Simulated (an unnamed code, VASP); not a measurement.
# PtS2 in two plane-wave programs, part 2 of 2

One calculation is typed for both programs; each brings its own data sets. How far apart do they land? The cell is taken from a series of runs on this material, whose earlier steps may have relaxed, scaled, displaced or heated it; both programs get it as it stands.

VASP 6.6.1 and the unnamed code.

So far: Set-up; VASP: zone-centre phonons, PBE, pair 1.

### Step 3. The unnamed code: zone-centre phonons, PBE, pair 1

Level of this step: the unnamed code beside VASP: Kohn-Sham DFT, plane waves, PBE (unnamed code).

The unnamed code runs on its PAW soft_1 files.

The same cell, functional, mesh and smearing now go to the unnamed code, which takes its cutoff from its data sets.

The input, input.yaml:

```yaml
crystal:
  lattice:
    - [3.485238871, 0.0, 0.0]
    - [-1.7426194355, 3.1390376165, 0.0]
    - [0.0, 0.0, 30.0]
  atoms:
    - { symbol: Pt, position: [0.3487547028, 0.6975094056, 0.3333333333] }
    - { symbol: S, position: [0.6589559819, 0.3179119639, 0.3781023919] }
    - { symbol: S, position: [0.6589559819, 0.3179119639, 0.2885642748] }
  periodic: [true, true, false]
kpoints:
  mp_grid: { grid: [15, 15, 1] }
hamiltonian:
  xc: pbe
  pseudopotentials: { kind: paw, paw: { folder: soft_1 } }
scf:
  occupations: { method: methfessel_paxton, width: 0.2 }
output:
  eigenvalues: true
phonons:
  method: dfpt
```

Command:

```
$ dft run input.yaml --threads 4 --pin off --max-ram 16384MiB --backend cpu --events-out ev --progress --plain --runs-dir out
```

Numbers of over 12 decimals in the logs are rounded to 6 here.

The program printed:

```text
zone centre: on kpoints.mp_grid the ground state, and the responses unless they are solved on pairs of k-points, stand on 64 of the mesh's 225 k-points, reduced under 2 symmetry operations, with k and −k counted as one. Each operation leaves every solved displacement unchanged or reverses it
Engine: dft, aarch64-unknown-linux-gnu
Pseudopotentials: kind: paw
Pseudopotential: Pt, paw, valence charge 18, recommended cutoff 420 eV (normal), soft_1/Pt.paw
Pseudopotential: S, paw, valence charge 6, recommended cutoff 420 eV (normal), soft_1/S.paw
Functional definition: PBE
  parameter kappa = 0.804
  parameter beta = 0.066725
  exchange = pbe_x(kappa = kappa, mu = beta*pi^2/3)
  correlation = pbe_c(beta = beta)
Crystal: 3 atoms, lattice volume = 328.209 Å³
Basis set: ecut = 420 eV, 6359 PW (Γ), exchange–correlation on 48×48×432 points (8 copies of the dense FFT grid, shifted against one another)
Bands: 19, of which v1, the nominal top of the filled ones, is band 15 counted from 1 (14 counted from 0)
Symmetry: 4 space group operations
k-points: 64 of 225 (irreducible under 2 space group operations, time reversal used)
Non-local potential: Pt, projectors of the file, l = 0: 3, l = 1: 2, l = 2: 2, l = 3: 1
Non-local potential: S, projectors of the file, l = 0: 2, l = 1: 2, l = 2: 1
PAW form: soft (Blöchl's): semilocal exchange-correlation on the pseudo side does not see the compensation charge
PAW one-centre angular grid: Pt, 590 points (default); XC on 64 Gauss nodes
PAW one-centre angular grid: S, 110 points (default); XC on 64 Gauss nodes
Initial density: superposition of atomic densities (neutral atoms: chi_scale 0, normalization atom)
Initial wavefunctions: pseudopotential atomic-orbital guess
Functional: x = pbe(κ = 0.804, μ = 0.219515), c = pbe(β = 0.066725)
SCF iter   1: F=—  HF=-14329.160058 eV  |F-HF|=—  |Δ(HF+E_count)|=         —  Δρ=3.74e-2  dr2=6.27e0  ethr=3.10e-3  ⟨swp⟩=15.7  Hψ=11779  notcnv=0
preconditioner: auto → LDOS  [metal: Δε(μ)=0.049 eV  Ē_g=8.505 eV  σ=0.200 eV  W_gap=0.20  n_scr=16 (ndim 8)  ℏωp=9.6 eV  f_vac=0.781  D(μ)=2.43/eV (n_scr^D=10)  β→1.0]
SCF iter   2: F=—  HF=-14328.330118 eV  |F-HF|=—  |Δ(HF+E_count)|=   8.30e-1  S|Δr|=    0.00e0  Δρ=1.49e-2  dr2=4.79e-1  ethr=3.10e-3  ⟨swp⟩=3.8  Hψ=3559  notcnv=0
SCF iter   3: F=—  HF=-14328.186955 eV  |F-HF|=—  |Δ(HF+E_count)|=   1.43e-1  S|Δr|=    0.00e0  Δρ=6.01e-3  dr2=1.74e-1  ethr=1.60e-3  ⟨swp⟩=2.9  Hψ=3294  notcnv=0
SCF iter   4: F=—  HF=-14328.156937 eV  |F-HF|=—  |Δ(HF+E_count)|=   3.00e-2  S|Δr|=    0.00e0  Δρ=2.57e-3  dr2=3.46e-2  ethr=5.78e-4  ⟨swp⟩=3.2  Hψ=2559  notcnv=0
SCF iter   5: F=—  HF=-14328.150786 eV  |F-HF|=—  |Δ(HF+E_count)|=   6.15e-3  S|Δr|=    0.00e0  Δρ=5.13e-4  dr2=1.46e-3  ethr=1.15e-4  ⟨swp⟩=2.5  Hψ=2102  notcnv=0
SCF iter   6: F=—  HF=-14328.150831 eV  |F-HF|=—  |Δ(HF+E_count)|=   4.49e-5  S|Δr|=    0.00e0  Δρ=6.79e-5  dr2=1.39e-5  ethr=4.87e-6  ⟨swp⟩=3.0  Hψ=2641  notcnv=0
SCF iter   7: F=—  HF=-14328.150841 eV  |F-HF|=—  |Δ(HF+E_count)|=   9.21e-6  S|Δr|=    0.00e0  Δρ=1.77e-5  dr2=8.60e-7  ethr=4.65e-8  ⟨swp⟩=4.3  Hψ=3380  notcnv=0
SCF iter   8: F=—  HF=-14328.150944 eV  |F-HF|=—  |Δ(HF+E_count)|=   1.03e-4  S|Δr|=    0.00e0  Δρ=6.06e-6  dr2=2.25e-7  ethr=2.87e-9  ⟨swp⟩=3.8  Hψ=3116  notcnv=0
SCF iter   9: F=—  HF=-14328.150944 eV  |F-HF|=—  |Δ(HF+E_count)|=   1.37e-7  S|Δr|=    0.00e0  Δρ=2.26e-6  dr2=2.11e-8  ethr=7.51e-10  ⟨swp⟩=3.0  Hψ=2345  notcnv=0
SCF iter  10: F=—  HF=-14328.150944 eV  |F-HF|=—  |Δ(HF+E_count)|=   3.65e-8  S|Δr|=    0.00e0  Δρ=4.85e-7  dr2=9.71e-10  ethr=7.05e-11  ⟨swp⟩=3.5  Hψ=2799  notcnv=0
SCF iter  11: F=—  HF=-14328.150944 eV  |F-HF|=—  |Δ(HF+E_count)|=   4.02e-9  S|Δr|=    0.00e0  Δρ=1.16e-7  dr2=7.29e-11  ethr=3.24e-12  ⟨swp⟩=3.4  Hψ=2786  notcnv=0
SCF iter  12: F=-14328.150944 eV  HF=-14328.150944 eV  |F-HF|=3.00e-10  |Δ(HF+E_count)|=   1.06e-9  S|Δr|=    0.00e0  Δρ=3.54e-8  dr2=4.14e-12  ethr=1.00e-12  ⟨swp⟩=17.6  Hψ=11218  notcnv=0
SCF 1 converged in 12 iterations: F = -14328.150944 eV  dr2 = 4.14e-12
  greatest PAW one-centre occupation: 1.000 electrons in one spin orbital (limit 2), on the Pt atom at site 0 (counted from 0), in its partial waves of l = 0
DFPT response loops at Γ: preconditioner auto → none (partly filled bands, converged f_vac=0.784); β = 0.50; Broyden in place of MSR1
SCF converged after 12 iterations
Stability not checked: this state was not tested for a lower state beside it, because cold or Methfessel-Paxton smearing, or corrected tetrahedra, fill the levels in a way that the test cannot read (fill_not_monotonic; see scf.lower_state_search)
Free energy (F): -14328.150944 eV
Harris-Foulkes:  -14328.150944 eV  (|F-HF|=3.00e-10)
Internal energy: -14328.150353 eV  (E = F + TS)
E sigma→0 (E₀):  -14328.150796 eV
Entropy (-TS):   -0.000591 eV (-0.197 meV/atom)
Fermi energy:    -5.175144 eV
--- Per-component energies (eV) ---
  E_band       = -794.394304
  E_kinetic    = 802.978934
  E_local      = -49865.404006  (includes V_loc(G=0)·N_el)
  E_nonlocal   = 272.886732
  E_hartree    = 24382.225430
  E_xc         = -407.099585
  E_vxc        = -432.760133  (∫ρ·V_xc dr)
  E_paw        = -10700.611117  (= ΣΔE_a)
  E_vpaw       = -336.547849  (= ΣTr[D̂ρ^β])
  E_aug_tail   = 0.001123  (compensation charges beyond the density's cutoff)
  E_ewald      = 21186.872135
  E_smearing   = -0.000591  (= −TS)
  E_closure    = -0.000000  (closes the sum)
  Σ components = -14328.150944   (vs F -14328.150944, Δ=0.00e0)
--- Band table (eV; the first three rows and the last of 64) ---
  k-point 0: bands = [... 11 lower, -7.3396, -6.3696, -5.2699, -4.9607, -4.3720, -4.1431, -2.2962, -0.4609]
  k-point 1: bands = [... 11 lower, -7.4313, -6.3377, -5.1968, -5.0788, -4.5089, -4.2552, -2.0785, -0.4022]
  k-point 2: bands = [... 11 lower, -7.6935, -6.3044, -5.3476, -5.0003, -4.7779, -4.5628, -1.5443, -0.2395]
  k-point 63: bands = [... 11 lower, -8.5734, -7.6640, -7.0015, -5.9696, -4.5558, -3.8448, -0.4507, 1.2556]
--- Phonons (Γ-DFPT): 6 representative perturbations + reference, on 64 of 225 k-points (Σ response iterations 34) ---
  k mesh reduced under 2 symmetry operations, with k and −k counted as one. Each operation leaves every solved displacement unchanged or reverses it
  ASR residual: 1.077e-4 → 0.000e0 eV/Å²; symmetrization residual: 6.408e-6 eV/Å²
  ASR residual per site (eV/Å²): 1.08e-4 2.19e-5 2.19e-5
  Γ frequencies (cm⁻¹): -100.20 -47.83 0.00 0.00 0.00 122.67 205.12 207.39 298.66
  non-analytic LO–TO correction: not included (Born effective charges unavailable; polar crystals: no LO–TO splitting at Γ)
```

It took 99 s on 4 threads of Arm Neoverse V1, shared host; peak memory 1.6 GiB.

### Step 4. Differences

Known differences besides the potentials themselves: the unnamed code cuts the interaction across the vacuum, VASP repeats the sheet without a dipole correction; the data sets hold 30 valence electrons in the unnamed code (on its PAW soft_1 files) and 22 in VASP; the cutoff is 420 eV in the unnamed code and 500 eV in VASP. Total energies have different zeros and are not compared.

Compared:

```
                                              quantity  unnamed  VASP  difference
optical mode 1 (imaginary, printed as negative) (cm⁻¹)  -100.2  -85.2       -15.0
optical mode 2 (imaginary, printed as negative) (cm⁻¹)   -47.8  -55.2        +7.4
                                 optical mode 3 (cm⁻¹)   122.7  124.1     -1.16 %
                                 optical mode 4 (cm⁻¹)   205.1  204.6     +0.28 %
                                 optical mode 5 (cm⁻¹)   207.4  208.4     -0.49 %
                                 optical mode 6 (cm⁻¹)   298.7  296.9     +0.59 %
```

Modes are paired by rising frequency, not by their patterns, so a pair may set unlike modes beside each other; they are those without the splitting of longitudinal modes. Where the cell holds vacuum, a pressure given here is an average over it and none of the material.

### Step 5. What the set-up changes

Further runs change the set-up of one program: the unnamed code's method, potentials or start, or VASP's data sets, cutoff or form of LDA. The table gives the unnamed code less VASP for each quantity, since a change that brings one quantity closer may part another.

```
                                   run  optical mode 1 (imaginary, printed as negative) (cm⁻¹)  optical mode 2 (imaginary, printed as negative) (cm⁻¹)  optical mode 3 (%)  optical mode 4 (%)  optical mode 5 (%)  optical mode 6 (%)
                              as above                                                     -15                                                     7.4                -1.2                0.28               -0.49                0.59
VASP with the data sets Pt_sv_GW and S                                                     -14                                                     3.0                -1.3               0.083               -0.27                0.64
```

### Step 6. The unnamed code: zone-centre phonons, PBE, pair 2

Second derivatives magnify differences that forces hide, and they need a tight electronic threshold.

The cell is taken from a series of runs on this material, whose earlier steps may have relaxed, scaled, displaced or heated it; both programs get it as it stands.

input.yaml, the sections that differ from step 3:

```yaml
crystal:
  lattice:
    - [3.6595008145, 0.0, 0.0]
    - [-1.8297504073, 3.0183054005, 0.0]
    - [0.0, 0.0, 30.0]
  atoms:
    - { symbol: Pt, position: [0.3118015115, 0.6236030229, 0.3333333333] }
    - { symbol: S, position: [0.6774325776, 0.3548651553, 0.3776872486] }
    - { symbol: S, position: [0.6774325776, 0.3548651553, 0.2889794181] }
  periodic: [true, true, false]
# kpoints, hamiltonian, scf, output, phonons: as in step 3
```

The program printed:

```text
[...]
Crystal: 3 atoms, lattice volume = 331.365 Å³
Basis set: ecut = 420 eV, 6417 PW (Γ), exchange–correlation on 60×60×432 points (8 copies of the dense FFT grid, shifted against one another)
Bands: 19, of which v1, the nominal top of the filled ones, is band 15 counted from 1 (14 counted from 0)
Symmetry: 4 space group operations
k-points: 64 of 225 (irreducible under 2 space group operations, time reversal used)
[...]
k-point 2: bands = [... 11 lower, -7.4473, -6.2122, -5.5736, -5.3067, -4.8013, -4.0182, -1.4073, -0.1924]
  k-point 63: bands = [... 11 lower, -8.7523, -7.8234, -7.3451, -5.8275, -4.9639, -3.5628, -0.1693, 1.3880]
[...]
ASR residual: 7.833e-5 → 0.000e0 eV/Å²; symmetrization residual: 6.696e-6 eV/Å²
  ASR residual per site (eV/Å²): 7.83e-5 1.51e-5 1.51e-5
  Γ frequencies (cm⁻¹): -127.98 0.00 0.00 0.00 134.90 151.18 162.39 184.18 294.22
[...]
[key lines of the parts left out:]
SCF converged after 12 iterations
Free energy (F): -14328.141642 eV
Fermi energy:    -5.212040 eV
```

Elapsed: 1.9 min, on 4 threads of Arm Neoverse V1, shared host; peak memory 1.7 GiB.

### Step 7. VASP: zone-centre phonons, PBE, pair 2

The same cell, functional, mesh and smearing now go to VASP, with its own data sets.

The input, INCAR:

```
SYSTEM = PtS2
PREC = Accurate
ENCUT = 500
EDIFF = 1E-08
NELM = 120
ISMEAR = 1
SIGMA = 0.2
LREAL = .FALSE.
ALGO = Normal
GGA = PE
NBANDS = 17
LASPH = .TRUE.
LORBIT = 11
LWAVE = .FALSE.
LCHARG = .FALSE.
ISIF = 2
IBRION = 8
GGA_COMPAT = .FALSE.
NELMDL = -8
KPAR = 2
```

The input, POSCAR:

```
PtS2
1.0
    3.6595008145      0.0000000000      0.0000000000
   -1.8297504073      3.0183054005      0.0000000000
    0.0000000000      0.0000000000     30.0000000000
Pt S
1 2
Direct
    0.3118015115      0.6236030229      0.3333333333
    0.6774325777      0.3548651553      0.3776872485
    0.6774325777      0.3548651553      0.2889794180
```

The input, KPOINTS:

```
Automatic mesh
0
Gamma
15 15 1
0 0 0
```

PAW data sets: Pt and S (PBE family, release 64).

Command:

```
$ mpirun -np 2 vasp_std
```

The program printed:

```text
[... set-up lines as in an earlier step ...]
 entering main loop
       N       E                     dE             d eps       ncg     rms          rms(c)
DAV:   1     0.173879864356E+03    0.17388E+03   -0.67824E+03  2176   0.879E+02
DAV:   2     0.629153946675E+01   -0.16759E+03   -0.15896E+03  3652   0.162E+02
DAV:   3    -0.142480353356E+02   -0.20540E+02   -0.20276E+02  2723   0.716E+01
DAV:   4    -0.146768531458E+02   -0.42882E+00   -0.42661E+00  2944   0.122E+01
[...]
DAV:  29    -0.136537635643E+02   -0.39337E-07   -0.80038E-11  2246   0.419E-05    0.424E-06
DAV:  30    -0.136537635749E+02   -0.10602E-07    0.19747E-10  1982   0.208E-05    0.663E-06
DAV:  31    -0.136537635794E+02   -0.45102E-08    0.22272E-10  2207   0.154E-05
   1 F= -.13653764E+02 E0= -.13653137E+02  d E =-.187937E-02
 Linear response reoptimize wavefunctions to high precision
DAV:   1    -0.136537635805E+02   -0.11310E-08    0.24941E-10  2102   0.696E-06
DAV:   2    -0.136537635806E+02   -0.24556E-10    0.25268E-10  2297   0.190E-06
 Linear response DOF=           6
 Linear response progress:
[...]
RMM:  14    -0.964820286295E-01   -0.36878E-08   -0.10111E-07  4178   0.624E-05    0.673E-06
RMM:  15    -0.964820259454E-01    0.26841E-08   -0.10310E-07  4150   0.509E-05    0.474E-06
RMM:  16    -0.964820226981E-01    0.32473E-08   -0.90040E-08  4258   0.567E-05    0.240E-06
 first order change of Fermi-energy  -0.58543E+00
 force on displaced ion       2 direction 2 :   0.000  -1.230   1.687
 Linear response progress:
  Degree of freedom:   6/  6
       N       E                     dE             d eps       ncg     rms          rms(c)
RMM:   1    -0.142211615553E+00   -0.14221E+00   -0.15535E-03  5026   0.196E+00
RMM:   2    -0.140506116235E+00    0.17055E-02   -0.27324E-03  3623   0.325E-01    0.322E-01
RMM:   3    -0.140923167312E+00   -0.41705E-03   -0.16075E-03  3916   0.179E-01    0.225E-01
RMM:   4    -0.140503766202E+00    0.41940E-03   -0.19135E-03  4000   0.177E-01    0.188E-01
[...]
RMM:  17    -0.139949053223E+00    0.12390E-07    0.45680E-08  4127   0.393E-05    0.228E-06
RMM:  18    -0.139949034390E+00    0.18834E-07   -0.21564E-08  4051   0.382E-05    0.119E-06
RMM:  19    -0.139949029478E+00    0.49117E-08   -0.49988E-09  3930   0.293E-05    0.633E-07
 first order change of Fermi-energy  -0.11458E+01
 force on displaced ion       2 direction 3 :  -0.000   1.650  -5.535
 Linear response finished
```

OUTCAR, selected parts (step 7):

```text
  Total       -1.1916691     -0.3889160     -0.1532119      0.0000000      0.0000000      0.0000000
  in kB       -5.7618238     -1.8804427     -0.7407929      0.0000000      0.0000000      0.0000000
  external PRESSURE =      -2.7943531 kB  Pullay stress =       0.0000000 kB

 POSITION                                       TOTAL-FORCE (eV/Angst)
 -----------------------------------------------------------------------------------
      0.00000      1.88222     10.00000         0.000000     -0.012342      0.000000
      1.82975      1.07109     11.33062        -0.000000      0.006171     -0.047355
      1.82975      1.07109      8.66938        -0.000000      0.006171      0.047355
 -----------------------------------------------------------------------------------
    total drift:                               -0.000000     -0.000039      0.000038

[... 1 part as in an earlier step ...]

[... 1 further part left out ...]
```

### Step 8. Side by side

What differs besides the data sets and the points named for the pairs above, as far as they apply: the data sets hold 30 valence electrons in the unnamed code (on its PAW soft_1 files) and 22 in VASP. Total energies have different zeros and are not compared.

Compared:

```
                                              quantity  unnamed   VASP  difference
optical mode 1 (imaginary, printed as negative) (cm⁻¹)  -128.0  -122.8        -5.2
                                 optical mode 2 (cm⁻¹)   134.9   134.3     +0.48 %
                                 optical mode 3 (cm⁻¹)   151.2   150.4     +0.54 %
                                 optical mode 4 (cm⁻¹)   162.4   167.1     -2.84 %
                                 optical mode 5 (cm⁻¹)   184.2   184.9     -0.41 %
                                 optical mode 6 (cm⁻¹)   294.2   292.3     +0.67 %
```

Modes are paired by rising frequency, not by their patterns, so a pair may set unlike modes beside each other; they are those without the splitting of longitudinal modes. Where the cell holds vacuum, a pressure given here is an average over it and none of the material.

### Step 9. Outcome

| Item | Value |
| --- | --- |
| r.m.s. difference of the optical zone-centre modes, each program's sorted by frequency (zone-centre phonons, PBE, pair 1) | 6.9 cm⁻¹ |
| difference in optical mode 3 (zone-centre phonons, PBE, pair 1) | -1.2 % |
| r.m.s. difference of the optical zone-centre modes, each program's sorted by frequency (zone-centre phonons, PBE, pair 2) | 3.0 cm⁻¹ |
| difference in optical mode 4 (zone-centre phonons, PBE, pair 2) | -2.8 % |

**Reading.** The r.m.s. difference of the optical zone-centre modes, each program's sorted by frequency is 6.9 cm⁻¹ (zone-centre phonons, PBE, pair 1). The data sets hold unlike numbers of valence electrons (30 in the unnamed code and 22 in VASP), so part of the differences may come from the potentials. Among the rows given in per cent, the largest difference of the zone-centre phonons, PBE, pair 1 pair is in optical mode 3, -1.2 %. Zone-centre phonons, PBE, pair 1, VASP with the data sets Pt_sv_GW and S: the difference in optical mode 2 (imaginary, printed as negative) goes from 7.4 to 3.0 cm⁻¹; the difference in optical mode 4 goes from 0.28 to 0.083 %; the difference in optical mode 5 goes from -0.49 to -0.27 %. Among the rows given in per cent, the largest difference of the zone-centre phonons, PBE, pair 2 pair is in optical mode 4, -2.8 %. Such differences can come from data sets, numerical settings and the points named under the comparisons, not from the functional's error against experiment.

[Lines on the potential files, build, host, timing and source positions are cut from VASP's logs without a mark.]

[Logs are printed without paths, hosts, clocks, repeated set-up lines and the standing remarks that a program may print on its own settings, such as how far it seeks lower states.]

[Hosts, paths, dates, database ids (printed as entryN), source tags and the programs' standing remarks are cut or masked in the printed files.]

[VASP runs that did not converge can be left out without a line of their own.]
